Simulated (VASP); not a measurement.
All values below come from PBEsol GGA, VASP's PBE PAW potentials (set 64) (plane waves; VASP).

The input files of a VASP run:

File POSCAR:
```
SiC
1
    1.5392107620    -2.6659913266     0.0000000000
    1.5392107620     2.6659913266     0.0000000000
    0.0000000000    -0.0000000000    10.0851302957
Si C
4 4
Direct
  0.0000000000   0.0000000000   0.0003646446
  0.0000000000   0.0000000000   0.5003646446
  0.6666670000   0.3333330000   0.7502849929
  0.3333330000   0.6666670000   0.2502849929
  0.0000000000   0.0000000000   0.8127526732
  0.0000000000   0.0000000000   0.3127526732
  0.6666670000   0.3333330000   0.5622276893
  0.3333330000   0.6666670000   0.0622276893
```

INCAR:
```
SYSTEM = SiC
PREC = Accurate
ENCUT = 520
EDIFF = 1E-6
NELM = 100
ALGO = Normal
LREAL = .FALSE.
LASPH = .TRUE.
ISMEAR = 0
SIGMA = 0.05
GGA = PS
LWAVE = .FALSE.
LCHARG = .FALSE.
IBRION = 2
ISIF = 3
NSW = 60
EDIFFG = -0.02
```

KPOINTS:
```
Automatic mesh
0
Gamma
8 8 2
0 0 0
```

POTCAR, in this order: Si C (PBE.64 set). Program: vasp_std.

Question: Estimate the energy per atom (σ→0).

Answer: 
energy per atom (σ→0): -7.959 eV/atom

### OSZICAR
```
...
   2 F= -.63668339E+02 E0= -.63668339E+02  d E =0.725315E-04
       N       E                     dE             d eps       ncg     rms          rms(c)
DAV:   1    -0.636686409895E+02   -0.30195E-03   -0.13287E-02   925   0.786E-01    0.600E-02
DAV:   2    -0.636685937071E+02    0.47282E-04   -0.43334E-04  1030   0.138E-01    0.319E-02
DAV:   3    -0.636685555812E+02    0.38126E-04   -0.61414E-05  1035   0.541E-02    0.921E-03
DAV:   4    -0.636685543519E+02    0.12294E-05   -0.18315E-05  1051   0.249E-02    0.348E-03
DAV:   5    -0.636685543647E+02   -0.12857E-07   -0.10177E-06   555   0.703E-03
   3 F= -.63668554E+02 E0= -.63668554E+02  d E =-.142997E-03
```

The compound is SiC in the 4h structure. This run relaxes it. Symmetry was kept, so distortions that lower it aren't found. The start is the result of an earlier pass.
